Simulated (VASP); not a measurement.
From an unnamed-code input to VASP: LuSb (zincblende)

Unnamed-code input

```yaml
crystal:
  lattice:
    - [0.0, 3.4020389097, 3.4020389097]
    - [3.4020389097, 0.0, 3.4020389097]
    - [3.4020389097, 3.4020389097, 0.0]
  atoms:
    - { symbol: Lu, position: [0.0, 0.0, 0.0] }
    - { symbol: Sb, position: [0.25, 0.25, 0.25] }
kpoints:
  mp_grid: { grid: [6, 6, 6] }
  band_path:
    path:
      - [0.0, 0.0, 0.0]
      - [0.5, 0.0, 0.5]
      - [0.5, 0.25, 0.75]
      - [0.375, 0.375, 0.75]
      - [0.5, 0.5, 0.5]
      - [0.625, 0.25, 0.625]
    npoints: 1
hamiltonian:
  xc: pbesol
scf:
  occupations: { method: fixed }
  n_extra_bands: 4
output:
  forces: true
  stress: true
  eigenvalues: true
```

Problem. Write VASP inputs for this cell and level of theory.

Solution. 

INCAR

```
SIGMA = 0.01
GGA = PS
PREC = Accurate
LASPH = .TRUE.
ISMEAR = 0
ENCUT = 520
NSW = 0
ISIF = 2
EDIFF = 1E-7
NELM = 120
LWAVE = .FALSE.
LCHARG = .FALSE.
IBRION = -1
NBANDS = 14
LREAL = .FALSE.
```

KPOINTS

```
KPOINTS created by Atomic Simulation Environment
0
Gamma
6 6 6
0 0 0
```

KPOINTS_OPT

```
special points
6
Reciprocal
0.0000000000 0.0000000000 0.0000000000 1
0.5000000000 0.0000000000 0.5000000000 1
0.5000000000 0.2500000000 0.7500000000 1
0.3750000000 0.3750000000 0.7500000000 1
0.5000000000 0.5000000000 0.5000000000 1
0.6250000000 0.2500000000 0.6250000000 1
```

POSCAR

```
Lu Sb
 1.0000000000000000
     0.0000000000000000    3.4020389097477972    3.4020389097477972
     3.4020389097477972    0.0000000000000000    3.4020389097477972
     3.4020389097477972    3.4020389097477972    0.0000000000000000
 Lu  Sb
   1   1
Cartesian
  0.0000000000000000  0.0000000000000000  0.0000000000000000
  1.7010194548738986  1.7010194548738986  1.7010194548738986
```

VASP ran with the recommended PBE PAW datasets (14 valence electrons in the cell). Other inputs would serve too.

```tsv
	unnamed code	VASP
gap between bands v and c	1.49 eV	1.48 eV
least direct gap	1.49 eV	1.48 eV
pressure	-1.1 GPa	-1.0 GPa
```

Each program uses its own PAW datasets. VASP's cell holds 14 valence electrons and the unnamed code's 40. The unnamed code's stress includes a Pulay correction; VASP's doesn't.

Run time: the PBEsol single point behind this (2 atoms in its input) took 23 s of wall time on one MPI rank of Intel Xeon Platinum 8488C. Launch command: `mpirun -np 1 vasp_std`. The host was shared with other jobs.
